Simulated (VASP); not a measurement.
# CaTiN2 (P4/mmm) in VASP: further runs

CaTiN2 is run at these levels: PBE, r2SCAN; tasks: single point.

Everything below comes from runs of VASP 6.6.1. Logs are shortened: lines on timing, memory, paths and dates and some standing lists are left out, and cuts for length are marked.

**1. The cell of the first run**

Symmetry: P4/mmm, No. 123, tetragonal system. The conventional cell has a = 3.224 Å, b = 3.224 Å, c = 4.450 Å, α = 90.00°, β = 90.00°, γ = 90.00°. Within 2.9 Å of Ca (site symmetry 4/mmm) lie 6 N at 2.22 to 2.28 Å. Within 2.9 Å of N (site symmetry 4/mmm) lie 2 Ca at 2.22 Å and 4 Ti at 2.28 Å. N (site symmetry 4/mmm) has 2 Ti at 2.22 Å and 4 Ca at 2.28 Å within 2.9 Å. Ti (site symmetry 4/mmm) has 6 N at 2.22 to 2.28 Å within 2.9 Å.

**2. Single point, PBE**

INCAR reads:

```
PREC = Accurate
ENCUT = 600
EDIFF = 1E-6
ISMEAR = -1
SIGMA = 0.02
LREAL = F
LASPH = T
NELM = 120
ALGO = Normal
ISIF = 2
LWAVE = F
LCHARG = F
GGA = PE
NBANDS = 24
GGA_COMPAT = F
```

KPOINTS reads:

```
regular mesh
0
Gamma
  6 6 4
```

POSCAR reads:

```
CaTiN2
1.0
    3.2244492814      0.0000000000      0.0000000000
    0.0000000000      3.2244492814      0.0000000000
    0.0000000000      0.0000000000      4.4495082959
Ca N Ti
1 2 1
Direct
    0.0000000000      0.0000000000      0.0000000000
    0.0000000000      0.0000000000      0.5000000000
    0.5000000000      0.5000000000      0.0000000000
    0.5000000000      0.5000000000      0.5000000000
```

Potentials or basis: VASP PAW PBE potentials, release 64 (Ca_sv, N, Ti_sv).

Command:

```bash
$ cat potpaw_PBE.64/Ca_sv/POTCAR potpaw_PBE.64/N/POTCAR potpaw_PBE.64/Ti_sv/POTCAR > POTCAR
$ mpirun -np 1 vasp_std > vasp.out
```

OUTCAR:

```text
PREC = Accurate
   ENCUT = 600
   EDIFF = 1E-6
   ISMEAR = -1
   LREAL = F
   LASPH = T
   NELM = 120
   ISIF = 2
   GGA = PE

 ion  position               nearest neighbor table
   1  0.000  0.000  0.000-   2 2.22   2 2.22   3 2.28   3 2.28   3 2.28   3 2.28
   2  0.000  0.000  0.500-   1 2.22   1 2.22   4 2.28   4 2.28   4 2.28   4 2.28
   3  0.500  0.500  0.000-   4 2.22   4 2.22   1 2.28   1 2.28   1 2.28   1 2.28
   4  0.500  0.500  0.500-   3 2.22   3 2.22   2 2.28   2 2.28   2 2.28   2 2.28

  LATTYP: Found a simple tetragonal cell.
 ALAT       =     3.2244492814
 C/A-ratio  =     1.3799281389

  Lattice vectors:

 A1 = (   3.2244492814,   0.0000000000,   0.0000000000)
 A2 = (   0.0000000000,   3.2244492814,   0.0000000000)
 A3 = (   0.0000000000,   0.0000000000,   4.4495082959)

Analysis of symmetry for initial positions (statically):
=====================================================================
 Subroutine PRICEL returns:
 Original cell was already a primitive cell.

 Routine SETGRP: Setting up the symmetry group for a
 simple tetragonal supercell.

 Subroutine GETGRP returns: Found 16 space group operations
 (whereof 16 operations were pure point group operations)
 out of a pool of 16 trial point group operations.

The static configuration has the point symmetry D_4h.

Analysis of symmetry for dynamics (positions and initial velocities):
=====================================================================
 Subroutine PRICEL returns:
 Original cell was already a primitive cell.

 Routine SETGRP: Setting up the symmetry group for a
 simple tetragonal supercell.

 Subroutine GETGRP returns: Found 16 space group operations
 (whereof 16 operations were pure point group operations)
 out of a pool of 16 trial point group operations.

The dynamic configuration has the point symmetry D_4h.

 Subroutine INISYM returns: Found 16 space group operations
 (whereof 16 operations are pure point group operations),
 and found     1 'primitive' translations

----------------------------------------------------------------------------------------

                                     Primitive cell

  volume of cell :      46.2619

  direct lattice vectors                    reciprocal lattice vectors
[... 87 lines left out ...]
   LSORBIT =      F    spin-orbit coupling
   LASPH  =      T    aspherical Exc in radial PAW
   ENCUT  =  600.0 eV  44.10 Ry    6.64 a.u.   6.44  6.44  8.89*2*pi/ulx,y,z
   NELM   =    120;   NELMIN=  2; NELMDL= -5     # of ELM steps
   EDIFF  = 0.1E-05   stopping-criterion for ELM
   LREAL  =      F    real-space projection
   EDIFFG = 0.1E-04   stopping-criterion for IOM
   NSW    =      0    number of steps for IOM
   IBRION =     -1    ionic relax: 0-MD 1-quasi-New 2-CG
   NFREE  =      0    steps in history (QN), initial steepest desc. (CG)
   ISIF   =      2    stress and relaxation
   ISYM   =      2    0-nonsym 1-usesym 2-fastsym
   POTIM  = 0.5000    time-step for ionic-motion
   TEBEG  =    0.0;   TEEND  =   0.0 temperature during run
   PSTRESS=    0.0 pullay stress
   NELECT =      32.0000    total number of electrons
   NUPDOWN=      -1.0000    fix difference up-down
   EMIN   =  10.00;   EMAX   =-10.00  energy-range for DOS
   EFERMI =   0.00;   METHOD = LEGACY
   ISMEAR =    -1;   SIGMA  =   0.02  broadening in eV -4-tet -1-fermi 0-gaus
   EFERMI_NEDOS =   21; number of points for ismear=-14 and -15
   IALGO  =     38    algorithm
   IMIX   =      4    mixing-type and parameters
     AMIX     =   0.40;   BMIX     =  1.00
     AMIX_MAG =   1.60;   BMIX_MAG =  1.00
  volume/ion in A,a.u.               =      11.57        78.05
  Fermi-wavevector in a.u.,A,eV,Ry     =   1.447828  2.735999 28.520632  2.096207
  Thomas-Fermi vector in A             =   2.565739
   LORBIT       =      0    0 simple, 1 ext, 2 COOP (PROOUT), +10 PAW based schemes
   GGA     = PE    functional components
   LHFCALC =     F    Hartree Fock is set to
   AEXX    =    0.0000 exact exchange contribution
   IVDW    =     0    specifies the selected vdW correction
   LEPSILON=     F    determine dielectric tensor
   LRPA    =     F    only Hartree local field effects (RPA)
 non-spin polarized calculation
  energy-cutoff  :      600.00
  volume of cell :       46.26
 maximum number of plane-waves:      1562
 NGX is ok and might be reduce to    28
   NGX = 13   NGY = 13   NGZ = 17

 number of electron      32.0000000 magnetization

 Free energy of the ion-electron system (eV)
  ---------------------------------------------------
  ext. energy  EPLUGINS =         0.00000000
  ---------------------------------------------------
  free energy    TOTEN  =       -30.31454789 eV

  energy without entropy =      -30.31374322  energy(sigma->0) =      -30.31414555

 E-fermi :   6.1813     XC(G=0): -11.7901

 val. band max:        6.0541119645   @ k =   0.1667   0.0000   0.0000
 cond. band min:       6.2089105368   @ k =   0.3333   0.3333   0.0000
 fundamental gap:      0.1547985722
 Fermi energy:         6.1813113377

 k-point     1 :       0.0000    0.0000    0.0000
  band No.  band energies     occupation
      1     -51.3313      2.00000
      2     -30.9194      2.00000
      3     -27.5323      2.00000
      4     -27.5323      2.00000
      5     -27.3906      2.00000
      6     -12.3588      2.00000
[... 637 lines left out ...]
     23      14.5783      0.00000
     24      14.8311      0.00000

 [... further k-points ...]

------------------------ aborting loop because EDIFF is reached ----------------------------------------

  FORCE on cell =-STRESS in cart. coord.  units (eV):
  Direction    XX          YY          ZZ          XY          YZ          ZX
  --------------------------------------------------------------------------------------
  -------------------------------------------------------------------------------------
  Total        0.7717851      0.7717851      0.9502544      0.0000000      0.0000000     -0.0000000
  in kB       26.7290717     26.7290717     32.9099591      0.0000000      0.0000000     -0.0000000
  external PRESSURE =      28.7893675 kB  Pullay stress =       0.0000000 kB

 VOLUME and BASIS-vectors are now :
 -----------------------------------------------------------------------------
  energy-cutoff  :      600.00
  volume of cell :       46.26
      direct lattice vectors                 reciprocal lattice vectors
     3.224449281  0.000000000  0.000000000     0.310130479  0.000000000  0.000000000
     0.000000000  3.224449281  0.000000000     0.000000000  0.310130479  0.000000000
     0.000000000  0.000000000  4.449508296     0.000000000  0.000000000  0.224743934

 POSITION                                       TOTAL-FORCE (eV/Angst)
 -----------------------------------------------------------------------------------
      0.00000      0.00000      0.00000         0.000000      0.000000      0.000000
      0.00000      0.00000      2.22475         0.000000      0.000000      0.000000
      1.61222      1.61222      0.00000         0.000000      0.000000      0.000000
      1.61222      1.61222      2.22475         0.000000      0.000000      0.000000
 -----------------------------------------------------------------------------------
    total drift:                                0.000000      0.000000      0.000000

  FREE ENERGIE OF THE ION-ELECTRON SYSTEM (eV)
  ---------------------------------------------------
  free  energy   TOTEN  =       -30.3145478876 eV

  energy  without entropy=      -30.3137432187  energy(sigma->0) =      -30.31414555
```

OSZICAR:

```text
N       E                     dE             d eps       ncg     rms          rms(c)
DAV:   1     0.364754134146E+03    0.36475E+03   -0.17646E+04  1440   0.168E+03
DAV:   2    -0.362797020945E+01   -0.36838E+03   -0.34734E+03  1568   0.465E+02
DAV:   3    -0.406875742363E+02   -0.37060E+02   -0.36361E+02  2272   0.134E+02
DAV:   4    -0.426144732407E+02   -0.19269E+01   -0.19238E+01  2016   0.262E+01
DAV:   5    -0.426840645172E+02   -0.69591E-01   -0.69584E-01  1944   0.418E+00    0.193E+01
DAV:   6    -0.325760456363E+02    0.10108E+02   -0.49888E+01  1936   0.576E+01    0.166E+01
DAV:   7    -0.319113069695E+02    0.66474E+00   -0.17366E+01  1800   0.427E+01    0.807E+00
DAV:   8    -0.313300549790E+02    0.58125E+00   -0.14553E+00  1736   0.825E+00    0.663E+00
DAV:   9    -0.305351956168E+02    0.79486E+00   -0.16020E+00  2032   0.145E+01    0.479E+00
DAV:  10    -0.305592997341E+02   -0.24104E-01   -0.17283E-01  1952   0.310E+00    0.499E+00
DAV:  11    -0.303453399797E+02    0.21396E+00   -0.22471E-01  1912   0.316E+00    0.191E+00
DAV:  12    -0.303292277652E+02    0.16112E-01   -0.45660E-02  2064   0.155E+00    0.111E+00
DAV:  13    -0.303156365644E+02    0.13591E-01   -0.14397E-02  1912   0.133E+00    0.316E-01
DAV:  14    -0.303155925734E+02    0.43991E-04   -0.49363E-03  2256   0.786E-01    0.272E-01
DAV:  15    -0.303147635974E+02    0.82898E-03   -0.20446E-03  2000   0.575E-01    0.115E-01
DAV:  16    -0.303145672874E+02    0.19631E-03   -0.50697E-04  1888   0.219E-01    0.431E-02
DAV:  17    -0.303145487901E+02    0.18497E-04   -0.72869E-05  1912   0.934E-02    0.166E-02
DAV:  18    -0.303145478876E+02    0.90250E-06   -0.69264E-06  1688   0.189E-02
   1 F= -.30314548E+02 E0= -.30314146E+02  d E =-.804669E-03
```

stdout:

```text
POSCAR found type information on POSCAR CaN Ti
 POSCAR found :  3 types and       4 ions
 scaLAPACK will be used
 LDA part: xc-table for (Slater+PW92), standard interpolation
 POSCAR, INCAR and KPOINTS ok, starting setup
 FFT: planning ... GRIDC
 FFT: planning ... GRID_SOFT
 FFT: planning ... GRID
 WAVECAR not read
 entering main loop
```

It took 52 s on 1 thread of Intel Xeon (Emerald Rapids), shared host; peak memory 0.2 GiB.

Results:

```
Free energy            : -30.3145 eV
Pressure               : 2.9 GPa
Band gap on the k mesh : zero (bands 16 and 17 overlap by 0.98 eV)
```

Levels at points of the mesh, in eV from the Fermi level:
```
           k point  band 12  band 13  band 14  band 15  band 16  band 17  band 18  band 19  band 20  band 21
(0.00, 0.00, 0.00)    -1.19    -1.19    -0.86     0.22     0.49     0.49     1.15     1.15     1.36     2.15
(0.50, 0.00, 0.00)    -3.16    -2.61    -1.94    -1.81    -1.30     1.46     1.94     2.34     3.12     4.96
(0.50, 0.50, 0.00)    -3.13    -0.93    -0.32    -0.32    -0.27    -0.14    -0.14     2.28     2.36     2.58
(0.00, 0.00, 0.50)    -2.73    -1.36    -1.36    -0.68    -0.49    -0.49     1.39     2.61     2.61     3.29
(0.50, 0.00, 0.50)    -4.06    -3.32    -3.04    -1.78    -1.76     2.01     2.38     2.69     4.89     5.58
(0.50, 0.50, 0.50)    -3.34    -2.96    -2.05    -1.63    -1.63     2.15     2.15     2.28     2.63     3.92
```

**3. Single point, r2SCAN**

POSCAR is that of step 2.

INCAR.step1 reads:

```
SYSTEM = CaTiN2
ALGO     = Normal         ! electronic algorithm
EDIFF    = 1E-5           ! SCF threshold, eV
ENCUT    = 660            ! plane-wave cutoff, eV
GGA      = PE             ! functional
GGA_COMPAT= .False.      
ISMEAR   = -1             ! smearing method
LASPH    = .True.         ! aspherical terms in the spheres
LCHARG   = .False.        ! write CHGCAR
LREAL    = .False.        ! projectors in reciprocal space
LWAVE    = .True.         ! write WAVECAR
NBANDS   = 24             ! bands
NELM     = 120            ! most SCF steps
PREC     = Accurate       ! precision mode
SIGMA    = 0.02           ! smearing width, eV
```

INCAR.step2 reads:

```
SYSTEM = CaTiN2
ALGO     = Normal         ! electronic algorithm
EDIFF    = 1E-6           ! SCF threshold, eV
ENCUT    = 660            ! plane-wave cutoff, eV
GGA_COMPAT= .False.      
ISIF     = 2              ! what is computed and relaxed
ISMEAR   = -1             ! smearing method
ISTART   = 1            
LASPH    = .True.         ! aspherical terms in the spheres
LCHARG   = .False.        ! write CHGCAR
LMIXTAU  = .True.       
LREAL    = .False.        ! projectors in reciprocal space
LWAVE    = .False.        ! write WAVECAR
METAGGA  = R2SCAN         ! meta-GGA
NBANDS   = 24             ! bands
NELM     = 120            ! most SCF steps
PREC     = Accurate       ! precision mode
SIGMA    = 0.02           ! smearing width, eV
```

KPOINTS reads:

```
k-points
0
Gamma
  6 6 4
  0 0 0
```

Potentials or basis: VASP PAW PBE potentials, release 64 (Ca_sv, N, Ti_sv).

Command:

```bash
$ cat potpaw_PBE.64/Ca_sv/POTCAR potpaw_PBE.64/N/POTCAR potpaw_PBE.64/Ti_sv/POTCAR > POTCAR
$ cp INCAR.step1 INCAR
$ mpirun -np 1 vasp_std > vasp.out
$ cp INCAR.step2 INCAR
$ mpirun -np 1 vasp_std > vasp.out
```

Run time: 3.5 min. Hardware: 1 thread of AMD EPYC (Zen 3), shared host; peak memory 0.18 GiB.

It converged, with:

```
Free energy            : -42.9705 eV
Pressure               : 1.4 GPa
Band gap on the k mesh : zero (bands 16 and 17 overlap by 0.99 eV)
```

Stress tensor (GPa, compression positive):
```
1.37 0.00 0.00
0.00 1.37 0.00
0.00 0.00 1.50
```

Levels at points of the mesh, in eV from the Fermi level:
```csv
k point,band 13,band 14,band 15,band 16,band 17,band 18,band 19,band 20
"(0.00, 0.00, 0.00)",-1.35,-0.72,0.12,0.45,0.45,1.26,1.26,1.39
"(0.50, 0.00, 0.00)",-2.67,-2.06,-1.89,-1.38,1.57,2.08,2.45,3.24
"(0.50, 0.50, 0.00)",-1.07,-0.37,-0.19,-0.19,-0.17,-0.17,2.42,2.43
"(0.00, 0.00, 0.50)",-1.52,-1.52,-0.56,-0.54,-0.54,1.41,2.74,2.74
"(0.50, 0.00, 0.50)",-3.56,-3.27,-1.87,-1.87,2.17,2.51,2.84,5.08
"(0.50, 0.50, 0.50)",-3.18,-2.19,-1.66,-1.66,2.28,2.28,2.43,2.69
```

Caveat: the PAW data sets were made with another functional, which shifts forces and pressure a little.

The gap in the log of VASP goes by the Fermi energy; the results here count the filled bands.